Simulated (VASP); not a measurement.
```xyz
6
Lattice="-1.8576 1.8576 4.3892 1.8576 -1.8576 4.3892 1.8576 1.8576 -4.3892" Properties=species:S:1:pos:R:3 pbc="T T T"
Ti     0.0000     1.8576     2.1946
Ti     0.0000     0.0000     0.0000
O      0.0000     1.8576     0.2728
O      0.0000     0.0000     6.8566
O      0.0000     0.0000     1.9218
O      0.0000     1.8576     4.1164
```

Computed with LDA (Ceperley-Alder, Perdew-Zunger), VASP's LDA PAW potentials (set 64) (plane waves; VASP). Settings: 620 eV cut-off, 8×8×8 Γ-centred mesh, Gaussian smearing of 0.050 eV, potentials Ti_sv O.

Problem. The ions, cell shape and volume at an external pressure of 20.0 GPa are relaxed. Predict the relaxed structure.

Solution. 
```xyz
6
Lattice="-1.8546 1.8546 4.3797 1.8546 -1.8546 4.3797 1.8546 1.8546 -4.3797" Properties=species:S:1:pos:R:3 pbc="T T T"
Ti     0.0000     1.8546     2.1899
Ti     1.8546     1.8546    -4.3797
O      0.0000     1.8546     0.2712
O      0.0000     0.0000     6.8408
O      0.0000     0.0000     1.9187
O      0.0000     1.8546     4.1085
```
Space group I4_1/amd (141), at a tolerance of 0.03 Å.

Problem. How do energy and volume change from the first to the last step?

Solution. The energy (σ→0) changes by +6.5 meV/atom and the volume by -0.5 %, in 5 ionic steps.

| step | E(σ→0) (eV) | max force (eV/Å) | pressure (GPa) | volume (Å³) |
|---|---|---|---|---|
| 1 | -58.5119 | 0.018 | 18.40 | 60.58 |
| 2 | -58.3972 | 0.132 | 23.23 | 59.70 |
| 3 | -58.4765 | 0.031 | 19.97 | 60.29 |
| 4 | -58.4757 | 0.032 | 20.02 | 60.28 |
| 5 | -58.4727 | 0.015 | 20.00 | 60.26 |

The compound is TiO2 in the anatase structure, one of several forms; rutile is the usual stable one. This run relaxes it under an external pressure of 20 GPa. Symmetry was kept, so distortions that lower it aren't found.
